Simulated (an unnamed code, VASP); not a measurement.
# LiSb2: VASP beside the unnamed code

```
Li Sb
1.0
    -1.98481    1.98481    4.84626
     1.98481   -1.98481    4.84626
     1.98481    1.98481   -4.84626
Li Sb
1 2
Direct
  0.50000 0.50000 0.00000
  0.18237 0.18237 0.00000
  0.81763 0.81763 0.00000
```

Alike in both runs: task relaxation of cell and atoms; functional PBE; k mesh 16 × 16 × 16; occupations gaussian, width 0.1 eV; no spin polarisation.

|  | VASP | unnamed code |
| --- | --- | --- |
| version | VASP 6.6.1 | unnamed code |
| potentials or method | VASP PAW PBE potentials, release 64 (Li_sv, Sb) | scalar-relativistic, plane waves, PAW |
| plane-wave cutoff (eV) | 600 | 420 |
| valence electrons in the cell | 13 | 33 |

|  | VASP | unnamed code | unnamed code less VASP |
| --- | --- | --- | --- |
| gap on the k mesh at the Fermi level, each at its own relaxed structure (eV) | none | none | - |
| relaxed volume (Å³/atom) | 27.08 | 27.11 | +0.023 |
| relaxed cell length with the largest relative difference (Å) | 5.648 | 5.647 | -0.0011 |
| energy change over the relaxation (meV/atom) | -11 | -12 | -1.1 |

A gap of «none» marks a metal or a gap that the smearing closes. The two sets of potentials don't hold the same shells in valence.

Caveats: the cutoff is under 1.25 times the usual one of these potentials, so pressure, stress and relaxed cells hold a basis-set (Pulay) error (VASP). Spin-orbit coupling is left out, which matters for the levels of Sb.

Run times:

|  | VASP | unnamed code |
| --- | --- | --- |
| wall time | not given | 5.5 min |
| run on | 1 core | 1 thread |
| processor | Intel Xeon 6975P-C (Granite Rapids) | Arm Neoverse V1 |
| launch command | `mpirun -np 1 vasp_std > vasp.out` | `dft run input.yaml --threads 1 --pin off --max-ram 2560MiB --backend cpu --events-out ev --progress --plain --runs-dir out` |

Each time is that of a single run on a shared host, so it is rough. The unnamed code's time covers its whole relaxation, of 8 steps. The unnamed code was a development build.
